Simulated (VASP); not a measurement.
# Au3S2 (a cell with a defect) in VASP: further runs

One crystal, Au3S2 (a cell with a defect), is run at these levels: PBE; tasks: single point.

All numbers are computed with VASP 6.6.1; they aren't measurements. Logs are shortened: lines on timing, memory, paths and dates and some standing lists are left out, and cuts for length are marked.

## Step 1: The structure

The cell holds a defect, 5 atoms: a = 4.924 Å, b = 4.827 Å, c = 4.919 Å, α = 90.19°, β = 90.99°, γ = 91.40°.

The cell was built by a generator and needn't be a form met in nature.

## Step 2: Single point, PBE

Contents of INCAR:

```
  PREC = Accurate
  ENCUT = 520
  EDIFF = 1E-6
  ISMEAR = -1
  SIGMA = 0.1
  LREAL = False
  LASPH = True
  NELM = 100
  ALGO = Fast
  ISIF = 2
  LWAVE = False
  LCHARG = True
  GGA = PE
  LELF = True
  LVHAR = True
  NBANDS = 30
```

Contents of KPOINTS:

```
regular mesh
0
Gamma
  3 3 3
```

Contents of POSCAR:

```
Au3S2
1.0
    4.9235990000     -0.0596210000     -0.0425460000
   -0.0596210000      4.8266740000     -0.0083630000
   -0.0425460000     -0.0083630000      4.9186010000
S Au
2 3
Direct
    0.9850215464     -0.0177430050     -0.0064176090
    0.4781032349      0.5191034524      0.5108386800
    0.2478818069      0.2262531691      0.2497103413
    0.7604991126      0.7577834094      0.2613610126
    0.7532041374      0.2522544199      0.7498584307
```

Potentials or basis: VASP PAW PBE potentials, release 64 (S, Au).

The run is started by

```console
$ cat potpaw_PBE.64/S/POTCAR potpaw_PBE.64/Au/POTCAR > POTCAR
$ mpirun -np 1 vasp_std > vasp.out
```

OUTCAR:

```text
PREC = Accurate
   ENCUT = 520
   EDIFF = 1E-6
   ISMEAR = -1
   LREAL = False
   LASPH = True
   NELM = 100
   ISIF = 2
   GGA = PE

 ion  position               nearest neighbor table
   1  0.985  0.982  0.994-   4 2.03   5 2.12   3 2.12
   2  0.478  0.519  0.511-   4 2.18   3 2.19   5 2.22
   3  0.248  0.226  0.250-   1 2.12   2 2.19   4 3.26   4 3.43   5 3.44   5 3.47   5 3.50   5 3.53
                             4 3.55   4 3.56
   4  0.760  0.758  0.261-   1 2.03   2 2.18   3 3.26   5 3.38   3 3.43   5 3.43   5 3.47   5 3.50
                             3 3.55   3 3.56
   5  0.753  0.252  0.750-   1 2.12   2 2.22   4 3.38   4 3.43   3 3.44   3 3.47   4 3.47   3 3.50
                             4 3.50   3 3.53

  LATTYP: Found a triclinic cell.
 ALAT       =     8.4985572723
 B/A-ratio  =     0.5679845775
 C/A-ratio  =     0.5787796635
 COS(alpha) =     0.0033257069
 COS(beta)  =     0.5706633206
 COS(gamma) =     0.5840713829

  Lattice vectors:

 A1 = (  -4.9406740000,   4.8946580000,  -4.8844180000)
 A2 = (  -0.0596210000,   4.8266740000,  -0.0083630000)
 A3 = (   0.0425460000,   0.0083630000,  -4.9186010000)

Analysis of symmetry for initial positions (statically):
=====================================================================
 Subroutine PRICEL returns:
 Original cell was already a primitive cell.

 Routine SETGRP: Setting up the symmetry group for a
 triclinic supercell.

 Subroutine GETGRP returns: Found  1 space group operations
 (whereof  1 operations were pure point group operations)
 out of a pool of  2 trial point group operations.

The static configuration has the point symmetry C_1 .

Analysis of symmetry for dynamics (positions and initial velocities):
=====================================================================
 Subroutine PRICEL returns:
 Original cell was already a primitive cell.

 Routine SETGRP: Setting up the symmetry group for a
 triclinic supercell.

 Subroutine GETGRP returns: Found  1 space group operations
 (whereof  1 operations were pure point group operations)
 out of a pool of  2 trial point group operations.

The dynamic configuration has the point symmetry C_1 .

 Subroutine INISYM returns: Found  1 space group operations
 (whereof  1 operations are pure point group operations),
 and found     1 'primitive' translations

[... 89 lines left out ...]
   EDIFF  = 0.1E-05   stopping-criterion for ELM
   LREAL  =      F    real-space projection
   EDIFFG = 0.1E-04   stopping-criterion for IOM
   NSW    =      0    number of steps for IOM
   IBRION =     -1    ionic relax: 0-MD 1-quasi-New 2-CG
   NFREE  =      0    steps in history (QN), initial steepest desc. (CG)
   ISIF   =      2    stress and relaxation
   ISYM   =      2    0-nonsym 1-usesym 2-fastsym
   POTIM  = 0.5000    time-step for ionic-motion
   TEBEG  =    0.0;   TEEND  =   0.0 temperature during run
   PSTRESS=    0.0 pullay stress
   NELECT =      45.0000    total number of electrons
   NUPDOWN=      -1.0000    fix difference up-down
   EMIN   =  10.00;   EMAX   =-10.00  energy-range for DOS
   EFERMI =   0.00;   METHOD = LEGACY
   ISMEAR =    -1;   SIGMA  =   0.10  broadening in eV -4-tet -1-fermi 0-gaus
   EFERMI_NEDOS =   21; number of points for ismear=-14 and -15
   IALGO  =     68    algorithm
   IMIX   =      4    mixing-type and parameters
     AMIX     =   0.40;   BMIX     =  1.00
     AMIX_MAG =   1.60;   BMIX_MAG =  1.00
  volume/ion in A,a.u.               =      23.37       157.72
  Fermi-wavevector in a.u.,A,eV,Ry     =   1.191026  2.250713 19.300446  1.418543
  Thomas-Fermi vector in A             =   2.327097
   LORBIT       =      0    0 simple, 1 ext, 2 COOP (PROOUT), +10 PAW based schemes
   GGA     = PE    functional components
   LHFCALC =     F    Hartree Fock is set to
   AEXX    =    0.0000 exact exchange contribution
   IVDW    =     0    specifies the selected vdW correction
   LEPSILON=     F    determine dielectric tensor
   LRPA    =     F    only Hartree local field effects (RPA)
 non-spin polarized calculation
 RMM-DIIS sequential band-by-band and
  energy-cutoff  :      520.00
  volume of cell :      116.86
 maximum number of plane-waves:      3160
 NGX is ok and might be reduce to    40
   NGX = 19   NGY = 17   NGZ = 19

 number of electron      44.9999997 magnetization

 Free energy of the ion-electron system (eV)
  ---------------------------------------------------
  ext. energy  EPLUGINS =         0.00000000
  ---------------------------------------------------
  free energy    TOTEN  =       -16.09213907 eV

  energy without entropy =      -15.93247022  energy(sigma->0) =      -16.01230464

 E-fermi :   3.9548     XC(G=0):  -9.7151

 val. band max:        3.9462452499   @ k =  -0.3333   0.0000   0.3333
 cond. band min:       3.9561851863   @ k =  -0.3333   0.3333   0.0000
 fundamental gap:      0.0099399364
 Fermi energy:         3.9548266853

 k-point     1 :       0.0000    0.0000    0.0000
  band No.  band energies     occupation
      1     -10.8903      2.00000
      2      -8.6838      2.00000
      3      -4.0083      2.00000
      4      -3.8193      2.00000
      5      -2.2377      2.00000
      6      -0.6664      2.00000
[... 451 lines left out ...]
     29      10.6567      0.00000
     30      12.9134      0.00000

------------------------ aborting loop because EDIFF is reached ----------------------------------------

  FORCE on cell =-STRESS in cart. coord.  units (eV):
  Direction    XX          YY          ZZ          XY          YZ          ZX
  --------------------------------------------------------------------------------------
  -------------------------------------------------------------------------------------
  Total       13.4278581     13.4819426     14.6084677      5.7801959     -5.7019028      1.2980571
  in kB      184.0958343    184.8373328    200.2819831     79.2464420    -78.1730443     17.7963526
  external PRESSURE =     189.7383834 kB  Pullay stress =       0.0000000 kB

 VOLUME and BASIS-vectors are now :
 -----------------------------------------------------------------------------
  energy-cutoff  :      520.00
  volume of cell :      116.86
      direct lattice vectors                 reciprocal lattice vectors
     4.923599000 -0.059621000 -0.042546000     0.203149107  0.002512431  0.001761516
    -0.059621000  4.826674000 -0.008363000     0.002512431  0.207213688  0.000374054
    -0.042546000 -0.008363000  4.918601000     0.001761516  0.000374054  0.203325717

 POSITION                                       TOTAL-FORCE (eV/Angst)
 -----------------------------------------------------------------------------------
      4.74902      4.67400      4.83691         3.092583     -0.422593     -3.316716
      2.30130      2.47277      2.48793        -1.252688      0.950671      1.975870
      1.19636      1.07518      1.21579         0.968114      0.583422      0.496996
      3.68809      3.61005      1.24684        -1.915309     -1.937150      1.994926
      3.66153      1.16637      3.65410        -0.892701      0.825650     -1.151075
 -----------------------------------------------------------------------------------
    total drift:                                0.000390     -0.000080      0.000079

  FREE ENERGIE OF THE ION-ELECTRON SYSTEM (eV)
  ---------------------------------------------------
  free  energy   TOTEN  =       -16.0921390691 eV

  energy  without entropy=      -15.9324702195  energy(sigma->0) =      -16.01230464
```

OSZICAR:

```text
N       E                     dE             d eps       ncg     rms          rms(c)
DAV:   1     0.272069547474E+03    0.27207E+03   -0.21160E+04   840   0.133E+03
DAV:   2    -0.542840163347E+01   -0.27750E+03   -0.26572E+03  1000   0.278E+02
DAV:   3    -0.179409381405E+02   -0.12513E+02   -0.12344E+02   990   0.580E+01
DAV:   4    -0.181345402343E+02   -0.19360E+00   -0.19334E+00   944   0.797E+00
DAV:   5    -0.181384539952E+02   -0.39138E-02   -0.39133E-02   994   0.116E+00    0.259E+01
RMM:   6    -0.161674349621E+02    0.19710E+01   -0.71464E+00   841   0.136E+01    0.166E+01
RMM:   7    -0.161053145574E+02    0.62120E-01   -0.49771E-01   874   0.368E+00    0.773E+00
RMM:   8    -0.160915025515E+02    0.13812E-01   -0.99418E-02   914   0.174E+00    0.592E-01
RMM:   9    -0.160918514853E+02   -0.34893E-03   -0.19462E-02   957   0.771E-01    0.358E-01
RMM:  10    -0.160920515451E+02   -0.20006E-03   -0.55514E-03   953   0.418E-01    0.138E-01
RMM:  11    -0.160921078003E+02   -0.56255E-04   -0.98695E-04   953   0.192E-01    0.899E-02
RMM:  12    -0.160921325647E+02   -0.24764E-04   -0.28291E-04   976   0.936E-02    0.323E-02
RMM:  13    -0.160921372149E+02   -0.46502E-05   -0.64769E-05   985   0.429E-02    0.105E-02
RMM:  14    -0.160921390298E+02   -0.18149E-05   -0.18258E-05   933   0.228E-02    0.709E-03
RMM:  15    -0.160921390691E+02   -0.39296E-07   -0.36377E-06   687   0.116E-02
   1 F= -.16092139E+02 E0= -.16012305E+02  d E =-.159669E+00
```

Run time: 32 s. Hardware: 1 thread of Intel Xeon Platinum 8488C (Sapphire Rapids), shared host; peak memory 0.23 GiB.

What came out:

| Quantity | Value |
| --- | --- |
| Free energy | -16.0921 eV |
| Pressure | 19.0 GPa |
| Largest force | 4.554 eV/Å |
| Band gap on the k mesh | none (metal or under the smearing width) |

Forces in eV/Å, atoms in the order of the input:
```
S    3.093 -0.423 -3.317
S   -1.253  0.951  1.976
Au   0.968  0.583  0.497
Au  -1.915 -1.937  1.995
Au  -0.893  0.826 -1.151
```

Caveat: the k mesh is coarse (spacing up to 0.43 Å⁻¹), so the values aren't converged; so large a pressure means that the cell lies far from this level's equilibrium, or that cutoff or potentials fall short. The run has no spin-orbit coupling, so splittings on Au are missing.

## Step 3: Single point, PBE

Contents of INCAR:

```
  ALGO = Normal
  EDIFF = 1E-6
  ENCUT = 520
  GGA = PE
  ISIF = 2
  ISMEAR = -1
  LASPH = T
  LCHARG = T
  LELF = T
  LREAL = F
  LVHAR = T
  LWAVE = F
  NBANDS = 30
  NELM = 100
  PREC = Accurate
  SIGMA = 0.1
```

Contents of KPOINTS:

```
k-points
0
Gamma
  3 3 3
```

Contents of POSCAR:

```
Au3S2
1.0
    4.9235990000     -0.0596210000     -0.0425460000
   -0.0596210000      4.8266740000     -0.0083630000
   -0.0425460000     -0.0083630000      4.9186010000
S Au
2 3
Direct
    1.0281699965     -0.0687228352     -0.0830138912
    0.4316734931      0.5576378570      0.5629965728
    0.2565916665      0.2144461540      0.2515154944
    0.7645027910      0.7646830096      0.2669113798
    0.7410247651      0.2591876839      0.7464806001
```

Potentials or basis: VASP PAW PBE potentials, release 64 (S, Au).

The run is started by

```console
$ cat potpaw_PBE.64/S/POTCAR potpaw_PBE.64/Au/POTCAR > POTCAR
$ mpirun -np 1 vasp_std > vasp.out
```

It took 27 s on 1 thread of Intel Xeon Platinum 8488C (Sapphire Rapids), shared host; peak memory 0.23 GiB.

The run converged. Its results:

```yaml
Free_energy: -17.5248 eV
Pressure: -1.3 GPa
Largest_force: 0.874 eV/Å
Band_gap_on_the_k_mesh: none (metal or under the smearing width)
```

Forces on the atoms (eV/Å):
```
S    0.571  0.218  0.624
S    0.274 -0.114 -0.793
Au  -0.030  0.243 -0.145
Au  -0.758 -0.255  0.237
Au  -0.057 -0.093  0.076
```

Stress tensor (GPa, compression positive):
```
-0.95 -1.52  0.59
-1.52 -1.32 -1.83
 0.59 -1.83 -1.75
```

Levels at points of the mesh, in eV from the Fermi level:
```csv
k point,band 19,band 20,band 21,band 22,band 23,band 24,band 25,band 26,band 27,band 28
"(0.00, 0.00, 0.00)",-1.66,-1.46,-1.22,0.09,0.18,2.43,2.70,3.41,5.58,5.86
```

Caveat: the k mesh is coarse (spacing up to 0.43 Å⁻¹), so the values aren't converged. The run has no spin-orbit coupling, so splittings on Au are missing.

## Step 4: Single point, PBE

Contents of INCAR:

```
  PREC = Accurate
  ENCUT = 520
  EDIFF = 1E-6
  ISMEAR = -1
  SIGMA = 0.1
  LREAL = False
  LASPH = True
  NELM = 100
  ALGO = Fast
  ISIF = 2
  LWAVE = False
  LCHARG = False
  GGA = PE
  NBANDS = 30
```

Contents of KPOINTS:

```
Automatic mesh
0
Gamma
  3 3 3
```

Contents of POSCAR:

```
Au3S2
1.0
    4.9235990000     -0.0596210000     -0.0425460000
   -0.0596210000      4.8266740000     -0.0083630000
   -0.0425460000     -0.0083630000      4.9186010000
S Au
2 3
Direct
    1.0890581991     -0.1105020155     -0.1520918363
    0.3909395692      0.5933929413      0.6000327044
    0.2655208155      0.2035431360      0.2528692772
    0.7649102819      0.7697109248      0.2744221305
    0.7284074656      0.2660431762      0.7428314968
```

The run is started by

```console
$ cat potpaw_PBE.64/S/POTCAR potpaw_PBE.64/Au/POTCAR > POTCAR
$ mpirun -np 1 vasp_std > vasp.out
```

Run time: 30 s. Hardware: 1 thread of Intel Xeon Platinum 8488C (Sapphire Rapids), shared host; peak memory 0.23 GiB.

The run converged. Its results:

```
Free energy            : -15.8191 eV
Pressure               : -8.3 GPa
Largest force          : 2.753 eV/Å
Band gap on the k mesh : none (metal or under the smearing width)
```

Forces on the atoms (eV/Å):
```
S   -1.352  1.382  1.959
S    1.328 -1.226 -1.575
Au  -0.042  0.007 -0.296
Au  -0.184  0.193 -0.223
Au   0.250 -0.357  0.136
```

Stress tensor (GPa, compression positive):
```
-7.51  0.70  1.96
 0.70 -7.73 -2.42
 1.96 -2.42 -9.57
```

Levels at points of the mesh, in eV from the Fermi level:
```tsv
k point	band 20	band 21	band 22	band 23	band 24	band 25
(0.00, 0.00, 0.00)	-1.56	-0.34	0.03	0.34	1.17	3.24
```

Caveat: the k mesh is coarse (spacing up to 0.43 Å⁻¹), so the values aren't converged. The run has no spin-orbit coupling, so splittings on Au are missing.
